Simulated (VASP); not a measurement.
# SbRu (Fm-3m) in VASP: further runs, part 2 of 2

VASP 6.6.1.

### 3 Single point, PBE (18.44 Å³/atom)

This run uses another cell than the first one, of 18.44 Å³/atom.

The input, INCAR:

```
PREC = Accurate ; ENCUT = 500
EDIFF = 1E-6 ; ISMEAR = 0
SIGMA = 0.05 ; LREAL = False
LASPH = True ; NELM = 120
ALGO = Normal ; ISIF = 2
LWAVE = False ; LCHARG = False
GGA = PE ; NBANDS = 16
GGA_COMPAT = False
```

The input, KPOINTS:

```
Automatic mesh
0
Gamma
  12 12 12
```

The input, POSCAR:

```
SbRu
1.0
    0.0000000000      2.6420295892      2.6420295892
    2.6420295892      0.0000000000      2.6420295892
    2.6420295892      2.6420295892      0.0000000000
Ru Sb
1 1
Direct
    0.5000000000      0.5000000000      0.5000000000
    0.0000000000      0.0000000000      0.0000000000
```

Potentials or basis: VASP PAW PBE potentials, release 64 (Ru_pv, Sb).

On the command line:

```console
cat potpaw_PBE.64/Ru_pv/POTCAR potpaw_PBE.64/Sb/POTCAR > POTCAR
mpirun -np 1 vasp_std > vasp.out
```

OUTCAR:

```text
PREC = Accurate
   ENCUT = 500
   EDIFF = 1E-6
   ISMEAR = 0
   LREAL = False
   LASPH = True
   NELM = 120
   ISIF = 2
   GGA = PE

 ion  position               nearest neighbor table
   1  0.500  0.500  0.500-   2 2.64   2 2.64   2 2.64   2 2.64   2 2.64   2 2.64
   2  0.000  0.000  0.000-   1 2.64   1 2.64   1 2.64   1 2.64   1 2.64   1 2.64

  LATTYP: Found a face centered cubic cell.
 ALAT       =     5.2840591784

  Lattice vectors:

 A1 = (   0.0000000000,   2.6420295892,   2.6420295892)
 A2 = (   2.6420295892,   0.0000000000,   2.6420295892)
 A3 = (   2.6420295892,   2.6420295892,   0.0000000000)

Analysis of symmetry for initial positions (statically):
=====================================================================
 Subroutine PRICEL returns:
 Original cell was already a primitive cell.

 Routine SETGRP: Setting up the symmetry group for a
 face centered cubic supercell.

 Subroutine GETGRP returns: Found 48 space group operations
 (whereof 48 operations were pure point group operations)
 out of a pool of 48 trial point group operations.

The static configuration has the point symmetry O_h .

Analysis of symmetry for dynamics (positions and initial velocities):
=====================================================================
 Subroutine PRICEL returns:
 Original cell was already a primitive cell.

 Routine SETGRP: Setting up the symmetry group for a
 face centered cubic supercell.

 Subroutine GETGRP returns: Found 48 space group operations
 (whereof 48 operations were pure point group operations)
 out of a pool of 48 trial point group operations.

The dynamic configuration has the point symmetry O_h .

 Subroutine INISYM returns: Found 48 space group operations
 (whereof 48 operations are pure point group operations),
 and found     1 'primitive' translations

----------------------------------------------------------------------------------------

                                     Primitive cell

  volume of cell :      36.8844

  direct lattice vectors                    reciprocal lattice vectors
     0.000000000  2.642029589  2.642029589    -0.189248448  0.189248448  0.189248448
     2.642029589  0.000000000  2.642029589     0.189248448 -0.189248448  0.189248448
     2.642029589  2.642029589  0.000000000     0.189248448  0.189248448 -0.189248448

  length of vectors
     3.736394077  3.736394077  3.736394077     0.327787928  0.327787928  0.327787928

  position of ions in fractional coordinates (direct lattice)
     0.500000000  0.500000000  0.500000000
     0.000000000  0.000000000  0.000000000

  ion indices of the primitive-cell ions
   primitive index   ion index
                 1           1
                 2           2

----------------------------------------------------------------------------------------

 KPOINTS: Automatic mesh

Automatic generation of k-mesh.
 Grid dimensions read from file:
 generate k-points for:   12   12   12

 Generating k-lattice:

  Cartesian coordinates                     Fractional coordinates (reciprocal lattice)
    -0.015770704  0.015770704  0.015770704     0.083333333  0.000000000  0.000000000
     0.015770704 -0.015770704  0.015770704     0.000000000  0.083333333  0.000000000
     0.015770704  0.015770704 -0.015770704     0.000000000  0.000000000  0.083333333

  Length of vectors
     0.027315661  0.027315661  0.027315661

  Shift w.r.t. Gamma in fractional coordinates (k-lattice)
     0.000000000  0.000000000  0.000000000

 Subroutine IBZKPT returns following result:
 ===========================================

 Found     72 irreducible k-points:

 Following reciprocal coordinates:
            Coordinates               Weight
  0.000000  0.000000  0.000000      1.000000
  0.083333  0.000000  0.000000      8.000000
  0.166667  0.000000  0.000000      8.000000
  0.250000  0.000000  0.000000      8.000000
  0.333333  0.000000  0.000000      8.000000
  0.416667  0.000000  0.000000      8.000000
[... 16 lines left out ...]
  0.500000  0.166667  0.000000     24.000000
 -0.416667  0.166667  0.000000     24.000000
 [... further k-points ...]
   k-points           NKPTS =     72   k-points in BZ     NKDIM =     72   number of bands    NBANDS=     16
   number of dos      NEDOS =    301   number of ions     NIONS =      2
   total plane-waves  NPLWV =  21952
   dimension x,y,z NGX =    28 NGY =   28 NGZ =   28
   dimension x,y,z NGXF=    56 NGYF=   56 NGZF=   56
   ions per type =               1   1
   NGX,Y,Z   is equivalent  to a cutoff of  12.46, 12.46, 12.46 a.u.
   NGXF,Y,Z  is equivalent  to a cutoff of  24.92, 24.92, 24.92 a.u.
 SYSTEM =  unknown system
   PREC   = accura    normal or accurate (medium, high low for compatibility)
   ISTART =      0    job   : 0-new  1-cont  2-samecut
   ICHARG =      2    charge: 1-file 2-atom 10-const
   ISPIN  =      1    spin polarized calculation?
   LNONCOLLINEAR =      F non collinear calculations
   LSORBIT =      F    spin-orbit coupling
   LASPH  =      T    aspherical Exc in radial PAW
   ENCUT  =  500.0 eV  36.75 Ry    6.06 a.u.   6.81  6.81  6.81*2*pi/ulx,y,z
   NELM   =    120;   NELMIN=  2; NELMDL= -5     # of ELM steps
   EDIFF  = 0.1E-05   stopping-criterion for ELM
   LREAL  =      F    real-space projection
   EDIFFG = 0.1E-04   stopping-criterion for IOM
   NSW    =      0    number of steps for IOM
   IBRION =     -1    ionic relax: 0-MD 1-quasi-New 2-CG
   NFREE  =      0    steps in history (QN), initial steepest desc. (CG)
   ISIF   =      2    stress and relaxation
   ISYM   =      2    0-nonsym 1-usesym 2-fastsym
   POTIM  = 0.5000    time-step for ionic-motion
   TEBEG  =    0.0;   TEEND  =   0.0 temperature during run
   PSTRESS=    0.0 pullay stress
   NELECT =      19.0000    total number of electrons
   NUPDOWN=      -1.0000    fix difference up-down
   EMIN   =  10.00;   EMAX   =-10.00  energy-range for DOS
   EFERMI =   0.00;   METHOD = LEGACY
   ISMEAR =     0;   SIGMA  =   0.05  broadening in eV -4-tet -1-fermi 0-gaus
   EFERMI_NEDOS =   21; number of points for ismear=-14 and -15
   IALGO  =     38    algorithm
   IMIX   =      4    mixing-type and parameters
     AMIX     =   0.40;   BMIX     =  1.00
     AMIX_MAG =   1.60;   BMIX_MAG =  1.00
  volume/ion in A,a.u.               =      18.44       124.45
  Fermi-wavevector in a.u.,A,eV,Ry     =   1.312336  2.479955 23.432302  1.722226
  Thomas-Fermi vector in A             =   2.442735
   LORBIT       =      0    0 simple, 1 ext, 2 COOP (PROOUT), +10 PAW based schemes
   GGA     = PE    functional components
   LHFCALC =     F    Hartree Fock is set to
   AEXX    =    0.0000 exact exchange contribution
   IVDW    =     0    specifies the selected vdW correction
   LEPSILON=     F    determine dielectric tensor
   LRPA    =     F    only Hartree local field effects (RPA)
 non-spin polarized calculation
 Gauss-broadening in eV      SIGMA  =   0.05
  energy-cutoff  :      500.00
  volume of cell :       36.88
 maximum number of plane-waves:       960
   NGX = 13   NGY = 13   NGZ = 13

 number of electron      19.0000007 magnetization

 Free energy of the ion-electron system (eV)
  ---------------------------------------------------
  ext. energy  EPLUGINS =         0.00000000
  ---------------------------------------------------
  free energy    TOTEN  =       -12.50866910 eV

  energy without entropy =      -12.50503114  energy(sigma->0) =      -12.50685012

 E-fermi :  10.9470     XC(G=0): -11.9810

 val. band max:       10.9267352042   @ k =  -0.3333   0.3333   0.0833
 cond. band min:      10.9572657148   @ k =   0.4167   0.1667   0.0000
 fundamental gap:      0.0305305106
 Fermi energy:        10.9470060928

 k-point     1 :       0.0000    0.0000    0.0000
  band No.  band energies     occupation
      1     -31.0786      2.00000
      2     -31.0786      2.00000
      3     -31.0786      2.00000
      4      -1.5407      2.00000
      5       8.8837      2.00000
      6       8.8837      2.00000
[... 8 lines left out ...]
     15      22.4779      0.00000
     16      22.4779      0.00000
[... 419 lines left out ...]
 k-point    24 :      -0.4167    0.1667    0.0000
  band No.  band energies     occupation
      1     -31.1120      2.00000
      2     -31.0857      2.00000
      3     -31.0789      2.00000
      4       1.2964      2.00000
      5       4.7659      2.00000
      6       6.8480      2.00000
[... 8 lines left out ...]
     15      20.0890      0.00000
     16      23.1204      0.00000

 [... further k-points ...]

------------------------ aborting loop because EDIFF is reached ----------------------------------------

  FORCE on cell =-STRESS in cart. coord.  units (eV):
  Direction    XX          YY          ZZ          XY          YZ          ZX
  --------------------------------------------------------------------------------------
  -------------------------------------------------------------------------------------
  Total        1.9539602      1.9539602      1.9539602      0.0000000      0.0000000     -0.0000000
  in kB       84.8756793     84.8756793     84.8756793      0.0000000      0.0000000     -0.0000000
  external PRESSURE =      84.8756793 kB  Pullay stress =       0.0000000 kB

 VOLUME and BASIS-vectors are now :
 -----------------------------------------------------------------------------
  energy-cutoff  :      500.00
  volume of cell :       36.88
      direct lattice vectors                 reciprocal lattice vectors
     0.000000000  2.642029589  2.642029589    -0.189248448  0.189248448  0.189248448
     2.642029589  0.000000000  2.642029589     0.189248448 -0.189248448  0.189248448
     2.642029589  2.642029589  0.000000000     0.189248448  0.189248448 -0.189248448

 POSITION                                       TOTAL-FORCE (eV/Angst)
 -----------------------------------------------------------------------------------
      2.64203      2.64203      2.64203         0.000000      0.000000     -0.000000
      0.00000      0.00000      0.00000        -0.000000     -0.000000      0.000000
 -----------------------------------------------------------------------------------
    total drift:                                0.000000      0.000000      0.000000

  FREE ENERGIE OF THE ION-ELECTRON SYSTEM (eV)
  ---------------------------------------------------
  free  energy   TOTEN  =       -12.5086690957 eV

  energy  without entropy=      -12.5050311373  energy(sigma->0) =      -12.50685012
```

stdout:

```text
POSCAR found type information on POSCAR RuSb
 POSCAR found :  2 types and       2 ions
 scaLAPACK will be used
 LDA part: xc-table for (Slater+PW92), standard interpolation
 POSCAR, INCAR and KPOINTS ok, starting setup
 FFT: planning ... GRIDC
 FFT: planning ... GRID_SOFT
 FFT: planning ... GRID
 WAVECAR not read
 entering main loop
```

Run time: 46 s. Hardware: 1 thread of Intel Xeon 8481C, shared host; peak memory 0.18 GiB.

Results:

```yaml
Free_energy: -12.5087 eV
Pressure: 8.5 GPa
Band_gap_on_the_k_mesh: zero (an odd number of electrons rules out a gap without spin polarisation)
```

Caveat: the cell stands under pressure; spin-orbit coupling is left out, which moves the levels of the heavy elements; an odd number of electrons without spin polarisation forces a metal; a magnetic or distorted state may lie lower.

The gap in the log of VASP goes by the Fermi energy; the results here count the filled bands.